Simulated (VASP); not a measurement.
Calculation: RPBE GGA, VASP's PBE PAW potentials (set 64) (plane waves; VASP).

Input for VASP

**INCAR**
```
GGA  =  RP   ! RPBE
NEDOS  =  601
LREAL  =  .False.
ISIF  =  2
ENCUT  =  520
PREC  =  Accurate
LORBIT  =  11   ! lm-projected
EDIFF  =  1E-7   ! SCF stop (eV)
LWAVE  =  .False.
LMAXMIX  =  4
ISMEAR  =  -5   ! tetrahedra, Bloechl
LEFG  =  .True.
SYSTEM  =  SnS2
LASPH  =  .True.   ! aspherical one-centre terms
LCHARG  =  .True.
ALGO  =  Normal   ! blocked Davidson
NELM  =  100   ! most electronic steps
```

### KPOINTS
```
Automatic mesh
0
Gamma
8 8 4
0 0 0
```

POSCAR:
```
SnS2
1
    1.8688699120    -3.2369779328    -0.0000000000
    1.8688699120     3.2369779328     0.0000000000
    0.0000000000     0.0000000000     7.3217036087
Sn S
1 2
Direct
  0.0000000000   0.0000000000   1.0000000000
  0.3333330000   0.6666670000   0.2020652493
  0.6666670000   0.3333330000   0.7979347507
```

POTCAR, in this order: Sn_d S (PBE.64 set). Program: vasp_std.

Problem. What will the output report for the number of irreducible k-points (NKPTS), largest plane-wave count, number of space-group operations, FFT grid (NGX, NGY, NGZ)?

Solution. 
```json
{
 "number of irreducible k-points (NKPTS)": "35",
 "largest_plane_wave_count": "2406",
 "number_of_space_group_operations": "12",
 "FFT grid (NGX, NGY, NGZ)": "28 × 28 × 54"
}
```

The compound is SnS2 in the 1T layered structure. It was relaxed first, which changed the volume by +30 % from the starting cell (c from 5.9 to 7.32 Å). RPBE lacks the dispersion forces that hold the layers together, so this layer spacing is too large for real SnS2.
